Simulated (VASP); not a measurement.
Given:

```yaml
crystal:
  lattice:
    - [3.15354, 0.00000, 0.00000]
    - [-1.57677, 2.73105, 0.00000]
    - [0.00000, 0.00000, 31.40326]
  atoms:
    - { symbol: W, position: [0.66667, 0.33333, 0.30432] }
    - { symbol: W, position: [0.66667, 0.33333, 0.69568] }
    - { symbol: W, position: [0.33333, 0.66667, 0.50000] }
    - { symbol: S, position: [0.33333, 0.66667, 0.35443] }
    - { symbol: S, position: [0.33333, 0.66667, 0.25420] }
    - { symbol: S, position: [0.66667, 0.33333, 0.55009] }
    - { symbol: S, position: [0.33333, 0.66667, 0.74580] }
    - { symbol: S, position: [0.33333, 0.66667, 0.64557] }
    - { symbol: S, position: [0.66667, 0.33333, 0.44991] }
```

Calculation: HSE06 screened hybrid (exact exchange on a k-mesh reduced by 3x3x1), VASP's PBE PAW potentials (set 64) (plane waves; VASP 6.6.1). Numerical set-up: PREC = Normal, EDIFF = 1E-5, 400 eV cut-off, 12×12×1 Γ-centred mesh, Gaussian smearing of 0.050 eV, potentials W S.

Exact exchange is summed on a reduced mesh (NKRED).

Question: Predict the energy per atom (σ→0), largest force.

Answer: 
| Property | Result |
|---|---|
| energy per atom (σ→0) | -9.430 eV/atom |
| largest force | 0.620 eV/Å |

The absolute energy has meaning only against runs of the same code, potentials and settings.

The cell is a sheet with vacuum, built from WS2 (2H layered). The cell's shape comes from a PBE relaxation.
